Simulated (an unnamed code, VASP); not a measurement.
# BaMg2Tl2: VASP beside the unnamed code

```
CELL_PARAMETERS angstrom
2.46871 4.27593 0.00000
-2.46871 4.27593 0.00000
0.00000 0.00000 8.04945
ATOMIC_POSITIONS crystal
Tl 0.33333 0.33333 0.27210
Tl 0.66667 0.66667 0.72790
Mg 0.33333 0.33333 0.63347
Mg 0.66667 0.66667 0.36653
Ba 0.00000 0.00000 0.00000
```

The cell was built by a generator and needn't be a form met in nature.

Alike in both runs: functional r2SCAN; k mesh 4 × 4 × 3; occupations tetrahedron; no spin polarisation.

The unnamed code relaxed the structure, and its values are those at the end. VASP's run is a single point on that final structure, the one shown.

|  | VASP | unnamed code |
| --- | --- | --- |
| version | VASP 6.6.1 | unnamed code |
| potentials or method | VASP PAW PBE potentials, release 64 (Tl_d, Mg, Ba_sv) | PAW plane waves |
| plane-wave cutoff (eV) | 520 | 500 |
| valence electrons in the cell | 40 | 56 |

VASP gave:

```
gap on the k mesh at the Fermi level (eV) : none
pressure (GPa)                            : 0.0
rms of the force components (eV/Å)        : 0.009
```

Q: Which values does the unnamed code return?

A: gap on the k mesh at the Fermi level (eV): none; pressure (GPa): 0.0; rms of the force components (eV/Å): 0.002.

A gap of «none» marks a metal or a gap that the smearing closes. With one functional, cell and mesh, what is left measures potentials, basis and numerics. The two sets of potentials don't hold the same shells in valence. The unnamed code warned: «band_table_not_solved_further».

Caveats: the k mesh is coarse (spacing up to 0.37 Å⁻¹), so the values aren't converged; the PAW data sets were made with another functional, which shifts forces and pressure a little (VASP); tetrahedron occupations give inexact forces and stress in metals. Spin-orbit coupling is left out, which matters for the levels of Ba, Tl.

Run times:

- unnamed code: 35 s of wall time on 1 thread of an Intel Xeon Platinum 8559C (Emerald Rapids), started by `dft run input.yaml --threads 1 --pin off --max-ram 2560MiB --backend cpu --events-out ev --progress --plain --runs-dir out`.

Each time is that of a single run on a shared host, so it is rough. The unnamed code's time covers its whole relaxation, of 6 steps. The unnamed code was a development build. These times show the scale of the cost.
